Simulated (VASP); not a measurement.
# LaPRuO (P4/nmm) in VASP: a series of runs

Aim: see how the results for LaPRuO move with the level of theory and the settings. Levels: LDA, PBE, PBE+D3(BJ). Tasks: relaxation of cell and atoms.

Program: VASP 6.6.1. These are calculated values, not measurements. Logs are shortened: lines on timing, memory, paths and dates and some standing lists are left out, and cuts for length are marked.

## Step 1: The structure

The structure is tetragonal, space group P4/nmm (No. 129). Conventional cell: a = 3.995 Å, b = 3.995 Å, c = 8.271 Å, α = 90.00°, β = 90.00°, γ = 90.00°. La (site symmetry 4mm) has 4 O at 2.34 Å as nearest neighbours. Around P (site symmetry 4mm) lie 4 Ru at 2.30 Å. Ru (site symmetry -4m2) has 4 P at 2.30 Å as nearest neighbours. O (site symmetry -4m2) has 4 La at 2.34 Å as nearest neighbours.

The cell was built by a generator and needn't be a form met in nature.

## Step 2: Relaxation of cell and atoms, LDA

File INCAR:

```
SYSTEM = LaPRuO
  PREC = Accurate
  ENCUT = 600
  EDIFF = 1E-7
  ISMEAR = 0
  SIGMA = 0.03
  LREAL = .False.
  LASPH = .True.
  NELM = 80
  ALGO = Normal
  ISIF = 3
  LWAVE = .False.
  LCHARG = .False.
  GGA = CA
  IBRION = 2
  NSW = 90
  EDIFFG = -0.005
  KPAR = 2
```

File KPOINTS:

```
regular mesh
0
Gamma
  8 8 4
  0 0 0
```

File POSCAR:

```
LaPRuO                                  
1.0
    3.9950713306      0.0000000000      0.0000000000
    0.0000000000      3.9950713306      0.0000000000
   -0.0000000000      0.0000000000      8.2710257025
  La              P               Ru              O             
     2     2     2     2
Direct
     0.0000000000000000    0.5000000000000000    0.8536416526243999
     0.5000000000000000    0.0000000000000000    0.1463583473756002
     0.5000000000000000    0.0000000000000000    0.6385177813334574
     0.0000000000000000    0.5000000000000000    0.3614822186665425
     0.0000000000000000    0.0000000000000000    0.5000000000000000
     0.5000000000000000    0.5000000000000000    0.5000000000000000
     0.5000000000000000    0.5000000000000000    0.0000000000000000
     0.0000000000000000    0.0000000000000000    0.0000000000000000
```

Potentials or basis: VASP PAW LDA potentials, release 64 (La, P, Ru_pv, O).

Started as:

```bash
> cat potpaw_LDA.64/La/POTCAR potpaw_LDA.64/P/POTCAR potpaw_LDA.64/Ru_pv/POTCAR potpaw_LDA.64/O/POTCAR > POTCAR
> mpirun -np 2 vasp_std > vasp.out
```

OUTCAR:

```text
SYSTEM = LaPRuO
   PREC = Accurate
   ENCUT = 600
   EDIFF = 1E-7
   ISMEAR = 0
   LREAL = .False.
   LASPH = .True.
   NELM = 80
   ISIF = 3
   GGA = CA
   IBRION = 2
   NSW = 90
   EDIFFG = -0.005

 ion  position               nearest neighbor table
   1  0.000  0.500  0.854-   7 2.34   8 2.34   8 2.34   7 2.34
   2  0.500  0.000  0.146-   7 2.34   8 2.34   7 2.34   8 2.34
   3  0.500  0.000  0.639-   5 2.30   6 2.30   6 2.30   5 2.30
   4  0.000  0.500  0.361-   5 2.30   6 2.30   5 2.30   6 2.30
   5  0.000  0.000  0.500-   3 2.30   4 2.30   4 2.30   3 2.30   6 2.82   6 2.82   6 2.82   6 2.82

   6  0.500  0.500  0.500-   3 2.30   4 2.30   3 2.30   4 2.30   5 2.82   5 2.82   5 2.82   5 2.82

   7  0.500  0.500  0.000-   1 2.34   2 2.34   2 2.34   1 2.34
   8  0.000  0.000  0.000-   1 2.34   2 2.34   1 2.34   2 2.34

  LATTYP: Found a simple tetragonal cell.
 ALAT       =     3.9950713306
 C/A-ratio  =     2.0703073908

  Lattice vectors:

 A1 = (   3.9950713306,   0.0000000000,   0.0000000000)
 A2 = (   0.0000000000,   3.9950713306,   0.0000000000)
 A3 = (   0.0000000000,   0.0000000000,   8.2710257025)

Analysis of symmetry for initial positions (statically):
=====================================================================
 Subroutine PRICEL returns:
 Original cell was already a primitive cell.

 Routine SETGRP: Setting up the symmetry group for a
 simple tetragonal supercell.

 Subroutine GETGRP returns: Found 16 space group operations
 (whereof  8 operations were pure point group operations)
 out of a pool of 16 trial point group operations.

The static configuration has the point symmetry D_2d.
 The point group associated with its full space group is D_4h.

Analysis of symmetry for dynamics (positions and initial velocities):
=====================================================================
 Subroutine PRICEL returns:
 Original cell was already a primitive cell.

 Routine SETGRP: Setting up the symmetry group for a
 simple tetragonal supercell.

 Subroutine GETGRP returns: Found 16 space group operations
 (whereof  8 operations were pure point group operations)
 out of a pool of 16 trial point group operations.

The dynamic configuration has the point symmetry D_2d.
 The point group associated with its full space group is D_4h.

 Subroutine INISYM returns: Found 16 space group operations
 (whereof  8 operations are pure point group operations),
 and found     1 'primitive' translations

----------------------------------------------------------------------------------------

                                     Primitive cell

  volume of cell :     132.0105

  direct lattice vectors                    reciprocal lattice vectors
     3.995071331  0.000000000  0.000000000     0.250308422  0.000000000  0.000000000
     0.000000000  3.995071331  0.000000000     0.000000000  0.250308422  0.000000000
     0.000000000  0.000000000  8.271025702     0.000000000  0.000000000  0.120903989

  length of vectors
     3.995071331  3.995071331  8.271025702     0.250308422  0.250308422  0.120903989

  position of ions in fractional coordinates (direct lattice)
     0.000000000  0.500000000  0.853641653
     0.500000000  0.000000000  0.146358347
     0.500000000  0.000000000  0.638517781
     0.000000000  0.500000000  0.361482219
     0.000000000  0.000000000  0.500000000
     0.500000000  0.500000000  0.500000000
     0.500000000  0.500000000  0.000000000
     0.000000000  0.000000000  0.000000000

  ion indices of the primitive-cell ions
   primitive index   ion index
                 1           1
                 2           2
                 3           3
                 4           4
                 5           5
                 6           6
                 7           7
                 8           8

----------------------------------------------------------------------------------------

 KPOINTS: regular mesh

[... 55 lines left out ...]
   NGX,Y,Z   is equivalent  to a cutoff of  13.32, 13.32, 14.07 a.u.
   NGXF,Y,Z  is equivalent  to a cutoff of  26.63, 26.63, 28.14 a.u.
 SYSTEM =  LaPRuO
   PREC   = accura    normal or accurate (medium, high low for compatibility)
   ISTART =      0    job   : 0-new  1-cont  2-samecut
   ICHARG =      2    charge: 1-file 2-atom 10-const
   ISPIN  =      1    spin polarized calculation?
   LNONCOLLINEAR =      F non collinear calculations
   LSORBIT =      F    spin-orbit coupling
   LASPH  =      T    aspherical Exc in radial PAW
   ENCUT  =  600.0 eV  44.10 Ry    6.64 a.u.   7.98  7.98 16.52*2*pi/ulx,y,z
   NELM   =     80;   NELMIN=  2; NELMDL= -5     # of ELM steps
   EDIFF  = 0.1E-06   stopping-criterion for ELM
   LREAL  =      F    real-space projection
   EDIFFG = -.5E-02   stopping-criterion for IOM
   NSW    =     90    number of steps for IOM
   IBRION =      2    ionic relax: 0-MD 1-quasi-New 2-CG
   NFREE  =      1    steps in history (QN), initial steepest desc. (CG)
   ISIF   =      3    stress and relaxation
   ISYM   =      2    0-nonsym 1-usesym 2-fastsym
   POTIM  = 0.5000    time-step for ionic-motion
   TEBEG  =    0.0;   TEEND  =   0.0 temperature during run
   PSTRESS=    0.0 pullay stress
   NELECT =      72.0000    total number of electrons
   NUPDOWN=      -1.0000    fix difference up-down
   EMIN   =  10.00;   EMAX   =-10.00  energy-range for DOS
   EFERMI =   0.00;   METHOD = LEGACY
   ISMEAR =     0;   SIGMA  =   0.03  broadening in eV -4-tet -1-fermi 0-gaus
   EFERMI_NEDOS =   21; number of points for ismear=-14 and -15
   IALGO  =     38    algorithm
   IMIX   =      4    mixing-type and parameters
     AMIX     =   0.40;   BMIX     =  1.00
     AMIX_MAG =   1.60;   BMIX_MAG =  1.00
  volume/ion in A,a.u.               =      16.50       111.36
  Fermi-wavevector in a.u.,A,eV,Ry     =   1.337569  2.527639 24.342057  1.789091
  Thomas-Fermi vector in A             =   2.466107
   LORBIT       =      0    0 simple, 1 ext, 2 COOP (PROOUT), +10 PAW based schemes
   GGA     = CA    functional components
   LHFCALC =     F    Hartree Fock is set to
   AEXX    =    0.0000 exact exchange contribution
   IVDW    =     0    specifies the selected vdW correction
   LEPSILON=     F    determine dielectric tensor
   LRPA    =     F    only Hartree local field effects (RPA)
 conjugate gradient relaxation of ions
 non-spin polarized calculation
 Gauss-broadening in eV      SIGMA  =   0.03
  energy-cutoff  :      600.00
  volume of cell :      132.01
 maximum number of plane-waves:      4496
 NGX is ok and might be reduce to    32
   NGX = 15   NGY = 15   NGZ = 33

--------------------------------------- Ionic step        1  -------------------------------------------

 number of electron      71.9999985 magnetization

 Free energy of the ion-electron system (eV)
  ---------------------------------------------------
  ext. energy  EPLUGINS =         0.00000000
  ---------------------------------------------------
  free energy    TOTEN  =       -73.03519244 eV

  energy without entropy =      -73.03372458  energy(sigma->0) =      -73.03445851

------------------------ aborting loop because EDIFF is reached ----------------------------------------

  FORCE on cell =-STRESS in cart. coord.  units (eV):
  Direction    XX          YY          ZZ          XY          YZ          ZX
  --------------------------------------------------------------------------------------
  -------------------------------------------------------------------------------------
  Total       -0.0163676     -0.0163676      0.0483630      0.0000000      0.0000000     -0.0000000
  in kB       -0.1986497     -0.1986497      0.5869689      0.0000000      0.0000000     -0.0000000
  external PRESSURE =       0.0632232 kB  Pullay stress =       0.0000000 kB

 VOLUME and BASIS-vectors are now :
 -----------------------------------------------------------------------------
  energy-cutoff  :      600.00
  volume of cell :      132.01
      direct lattice vectors                 reciprocal lattice vectors
     3.995071331  0.000000000  0.000000000     0.250308422  0.000000000  0.000000000
     0.000000000  3.995071331  0.000000000     0.000000000  0.250308422  0.000000000
     0.000000000  0.000000000  8.271025702     0.000000000  0.000000000  0.120903989

 POSITION                                       TOTAL-FORCE (eV/Angst)
 -----------------------------------------------------------------------------------
      0.00000      1.99754      7.06049         0.000000     -0.000000      0.005878
      1.99754      0.00000      1.21053         0.000000      0.000000     -0.005878
      1.99754      0.00000      5.28120         0.000000     -0.000000     -0.002301
      0.00000      1.99754      2.98983         0.000000      0.000000      0.002301
      0.00000      0.00000      4.13551         0.000000     -0.000000      0.000000
      1.99754      1.99754      4.13551         0.000000      0.000000      0.000000
      1.99754      1.99754      0.00000         0.000000     -0.000000      0.000000
      0.00000      0.00000      0.00000         0.000000      0.000000      0.000000
 -----------------------------------------------------------------------------------
    total drift:                                0.000000      0.000000     -0.000000

  FREE ENERGIE OF THE ION-ELECTRON SYSTEM (eV)
  ---------------------------------------------------
  free  energy   TOTEN  =       -73.0351924446 eV

  energy  without entropy=      -73.0337245844  energy(sigma->0) =      -73.03445851

--------------------------------------- Ionic step        2  -------------------------------------------

 number of electron      71.9999985 magnetization

 Free energy of the ion-electron system (eV)
  ---------------------------------------------------
  ext. energy  EPLUGINS =         0.00000000
  ---------------------------------------------------
  free energy    TOTEN  =       -73.03520904 eV

  energy without entropy =      -73.03374770  energy(sigma->0) =      -73.03447837

 E-fermi :   9.0571     XC(G=0): -11.6026

 val. band max:        9.0472983471   @ k =   0.1250   0.1250   0.2500
 cond. band min:       9.0736615628   @ k =   0.0000   0.0000   0.2500
 fundamental gap:      0.0263632157
 Fermi energy:         9.0570798911

 k-point     1 :       0.0000    0.0000    0.0000
  band No.  band energies     occupation
      1     -33.4289      2.00000
      2     -33.4289      2.00000
      3     -33.0944      2.00000
      4     -33.0944      2.00000
      5     -33.0336      2.00000
      6     -32.9464      2.00000
[... 1093 lines left out ...]
     42      12.0743      0.00000
     43      12.2685      0.00000

 [... further k-points ...]

------------------------ aborting loop because EDIFF is reached ----------------------------------------

  FORCE on cell =-STRESS in cart. coord.  units (eV):
  Direction    XX          YY          ZZ          XY          YZ          ZX
  --------------------------------------------------------------------------------------
  -------------------------------------------------------------------------------------
  Total        0.0023514      0.0023514      0.0368750      0.0000000      0.0000000      0.0000000
  in kB        0.0285359      0.0285359      0.4475004      0.0000000      0.0000000      0.0000000
  external PRESSURE =       0.1681908 kB  Pullay stress =       0.0000000 kB

 VOLUME and BASIS-vectors are now :
 -----------------------------------------------------------------------------
  energy-cutoff  :      600.00
  volume of cell :      132.02
      direct lattice vectors                 reciprocal lattice vectors
     3.994677008  0.000000000 -0.000000000     0.250333130  0.000000000 -0.000000000
     0.000000000  3.994677008  0.000000000     0.000000000  0.250333130  0.000000000
     0.000000000  0.000000000  8.273437904     0.000000000  0.000000000  0.120868738

 POSITION                                       TOTAL-FORCE (eV/Angst)
 -----------------------------------------------------------------------------------
      0.00000      1.99734      7.06283         0.000000     -0.000000      0.000039
      1.99734      0.00000      1.21060        -0.000000      0.000000     -0.000039
      1.99734      3.99468      5.28263        -0.000000     -0.000000     -0.001191
      0.00000      1.99734      2.99081         0.000000      0.000000      0.001191
      0.00000      3.99468      4.13672         0.000000     -0.000000      0.000000
      1.99734      1.99734      4.13672         0.000000      0.000000      0.000000
      1.99734      1.99734     -0.00000         0.000000     -0.000000      0.000000
      0.00000      0.00000      0.00000         0.000000      0.000000      0.000000
 -----------------------------------------------------------------------------------
    total drift:                                0.000000      0.000000     -0.000000

  FREE ENERGIE OF THE ION-ELECTRON SYSTEM (eV)
  ---------------------------------------------------
  free  energy   TOTEN  =       -73.0352090450 eV

  energy  without entropy=      -73.0337476989  energy(sigma->0) =      -73.03447837

 reached required accuracy - stopping structural energy minimisation
```

It took 2.9 min on 2 MPI ranks of AMD EPYC 9R45 (Zen 5), shared host; peak memory 0.42 GiB.

Results:

| Quantity | Value |
| --- | --- |
| Free energy | -73.0352 eV |
| Energy gained by relaxing | 0.0 meV/atom |
| Ionic steps | 2 |
| Pressure after relaxing | 0.0 GPa |
| Band gap on the k mesh | none (metal or under the smearing width) |

Final structure:
```
CELL_PARAMETERS angstrom
3.99468 0.00000 0.00000
0.00000 3.99468 0.00000
0.00000 0.00000 8.27344
ATOMIC_POSITIONS crystal
La 0.00000 0.50000 0.85368
La 0.50000 0.00000 0.14632
P 0.50000 0.00000 0.63850
P 0.00000 0.50000 0.36150
Ru 0.00000 0.00000 0.50000
Ru 0.50000 0.50000 0.50000
O 0.50000 0.50000 0.00000
O 0.00000 0.00000 0.00000
```

Levels at points of the mesh, in eV from the Fermi level:
```
           k point  band 32  band 33  band 34  band 35  band 36  band 37  band 38  band 39  band 40  band 41
(0.00, 0.00, 0.00)    -1.41    -0.16    -0.07     0.35     0.35     1.52     1.60     2.43     2.77     2.93
(0.50, 0.00, 0.00)    -2.31    -2.07    -2.07    -0.84    -0.84     1.69     1.69     1.93     1.93     2.93
(0.50, 0.50, 0.00)    -2.63    -1.81    -1.81    -0.76    -0.76    -0.69    -0.69     1.85     1.85     2.99
(0.00, 0.00, 0.50)    -1.21    -0.17     0.12     0.34     0.34     1.16     1.60     1.85     2.93     2.97
(0.50, 0.00, 0.50)    -2.34    -2.02    -2.02    -0.94    -0.94     1.87     1.87     2.10     2.10     3.03
(0.50, 0.50, 0.50)    -2.56    -1.90    -1.90    -0.77    -0.77    -0.69    -0.69     1.85     1.85     3.00
```

The run has no spin-orbit coupling, so splittings on La are missing.

## Step 3: Relaxation of cell and atoms, PBE

This run uses another cell than the first one, of 17.23 Å³/atom, 1.044 times its volume.

File INCAR:

```
PREC = Accurate
ENCUT = 600
EDIFF = 1E-6
ISMEAR = 0
SIGMA = 0.03
LREAL = F
LASPH = T
NELM = 80
ALGO = Normal
ISIF = 3
LWAVE = F
LCHARG = F
GGA = PE
IBRION = 2
NSW = 90
EDIFFG = -0.01
KPAR = 2
```

File KPOINTS:

```
regular mesh
0
Gamma
  8 8 4
```

File POSCAR:

```
LaPRuO
1.0
    4.0480000000      0.0000000000      0.0000000000
    0.0000000000      4.0480000000      0.0000000000
    0.0000000000      0.0000000000      8.4100000000
La P Ru O
2 2 2 2
Direct
    0.0000000000      0.5000000000      0.8490630000
    0.5000000000      0.0000000000      0.1509370000
    0.5000000000      0.0000000000      0.6470500000
    0.0000000000      0.5000000000      0.3529500000
    0.0000000000      0.0000000000      0.5000000000
    0.5000000000      0.5000000000      0.5000000000
    0.5000000000      0.5000000000      0.0000000000
    0.0000000000      0.0000000000      0.0000000000
```

Potentials or basis: VASP PAW PBE potentials, release 64 (La, P, Ru_pv, O).

Started as:

```bash
> cat potpaw_PBE.64/La/POTCAR potpaw_PBE.64/P/POTCAR potpaw_PBE.64/Ru_pv/POTCAR potpaw_PBE.64/O/POTCAR > POTCAR
> mpirun -np 2 vasp_std > vasp.out
```

Run time: 15 min. Hardware: 2 MPI ranks of Intel Xeon 6975P-C (Granite Rapids), shared host; peak memory 0.52 GiB.

It converged, with:

```yaml
Free_energy: -65.5260 eV
Relaxed_volume: 17.52 Å³/atom
Relaxed_cell: a = 4.062 Å, b = 4.062 Å, c = 8.498 Å, α = 90.00°, β = 90.00°, γ = 90.00°
Space_group_after_relaxing_to_0.05_Å: P4/nmm (No. 129)
Energy_gained_by_relaxing: 18.3 meV/atom
Ionic_steps: 12
Pressure_after_relaxing: 0.0 GPa
Largest_force_after_relaxing: 0.005 eV/Å
Band_gap_on_the_k_mesh: none (metal or under the smearing width)
```

Forces in eV/Å, atoms in the order of the input:
```
La   0.000  0.000  0.002
La   0.000  0.000 -0.002
P    0.000  0.000 -0.005
P    0.000  0.000  0.005
Ru   0.000  0.000  0.000
Ru   0.000  0.000  0.000
O    0.000  0.000  0.000
O    0.000  0.000  0.000
```

Step by step:
```
step  energy change (eV)  largest force (eV/Å)  pressure (GPa)  volume (Å³)
   1              0.0000                1.0985           -1.27       137.81
   2             -0.0766                0.2563            4.35       135.09
   3             -0.0864                0.3989            2.83       135.78
   4             -0.1416                0.1724           -0.14       140.09
   5             -0.1418                0.1618           -0.01       139.88
   6             -0.1457                0.0380           -0.01       140.02
   7             -0.1464                0.0326           -0.03       140.11
   8             -0.1464                0.0363           -0.02       140.12
   9             -0.1467                0.0161            0.11       140.07
  10             -0.1467                0.0156            0.13       140.06
  11             -0.1466                0.0270           -0.13       140.34
  12             -0.1467                0.0046            0.01       140.19
```

Final structure:
```
La P Ru O
1.0
     4.06156    0.00000    0.00000
     0.00000    4.06156    0.00000
     0.00000    0.00000    8.49842
La P Ru O
2 2 2 2
Direct
  0.00000 0.50000 0.85529
  0.50000 0.00000 0.14471
  0.50000 0.00000 0.63611
  0.00000 0.50000 0.36389
  0.00000 0.00000 0.50000
  0.50000 0.50000 0.50000
  0.50000 0.50000 0.00000
  0.00000 0.00000 0.00000
```

Levels at points of the mesh, in eV from the Fermi level:
```
           k point  band 32  band 33  band 34  band 35  band 36  band 37  band 38  band 39  band 40  band 41
(0.00, 0.00, 0.00)    -1.24    -0.20    -0.06     0.35     0.35     1.47     1.52     2.40     2.63     2.84
(0.50, 0.00, 0.00)    -2.14    -1.95    -1.95    -0.79    -0.79     1.69     1.69     1.92     1.92     2.80
(0.50, 0.50, 0.00)    -2.44    -1.80    -1.80    -0.70    -0.70    -0.64    -0.64     1.69     1.69     2.87
(0.00, 0.00, 0.50)    -1.08    -0.21     0.09     0.34     0.34     1.19     1.47     1.89     2.84     2.86
(0.50, 0.00, 0.50)    -2.16    -1.91    -1.91    -0.87    -0.87     1.87     1.87     2.05     2.05     2.87
(0.50, 0.50, 0.50)    -2.43    -1.90    -1.90    -0.71    -0.71    -0.64    -0.64     1.69     1.69     2.88
```

The run has no spin-orbit coupling, so splittings on La are missing.

(Continued in part 2 of 3.)
